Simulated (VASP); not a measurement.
VASP ran on this input.

### INCAR
```
SYSTEM  =  Cr
PREC  =  Accurate; ENCUT  =  480; LREAL  =  .False.
LASPH  =  .True.
EDIFF  =  1E-7; NELM  =  100; ALGO  =  Normal
LMAXMIX  =  4
ISMEAR  =  1; SIGMA  =  0.1
GGA  =  PE
MAGMOM  =  1.0 -1.0
ISPIN  =  2
IBRION  =  2; NSW  =  30; ISIF  =  2
EDIFFG  =  -0.01
LWAVE  =  .False.; LCHARG  =  .False.; LORBIT  =  10
```

File POSCAR:
```
Cr
1.0
  2.8573166595   0.0000000000   0.0000000000
  0.0000000000   2.8573166595  -0.0285731666
  0.0000000000  -0.0285731666   2.8573166595
Cr
2
Cart
  0.0000000000   0.0000000000   0.0000000000
  1.4286583297   1.4143717464   1.4143717464
```

File KPOINTS:
```
Automatic mesh
0
Gamma
12 12 12
0 0 0
```

POTCAR, in this order: Cr_pv (PBE.64 set). Program: vasp_std.

Problem. Write an equivalent input for the unnamed code.

Solution. One equivalent input (not run):
Unnamed-code input:
```yaml
crystal:
  lattice:
    - [2.8573167, 0.0000000, 0.0000000]
    - [0.0000000, 2.8573167, -0.0285732]
    - [0.0000000, -0.0285732, 2.8573167]
  atoms:
    - { symbol: Cr, position: [0.0000000, 0.0000000, 0.0000000], spin: 1 }
    - { symbol: Cr, position: [0.5000000, 0.5000000, 0.5000000], spin: -1 }
kpoints:
  mp_grid: { grid: [12, 12, 12] }
hamiltonian:
  xc: pbe
  pseudopotentials: { kind: paw }
magnetization: { spin_polarized: true }
scf:
  occupations: { method: methfessel_paxton, width: 0.1 }
  max_iter: 100
relax:
  max_steps: 30
  f_tol: 0.01
output: { forces: true, stress: true, eigenvalues: true }
```
Limits of the translation: each code has its own PAW files, so the cut-off isn't converted (ENCUT is set for VASP's; basis.ecutwfc is left out, and the unnamed code then takes the one that its files recommend); the unnamed code stops its SCF on the density residual and VASP on the energy change (EDIFF).

The compound is Cr in the bcc, AFM order structure. This cell was strained or had an atom moved on purpose.
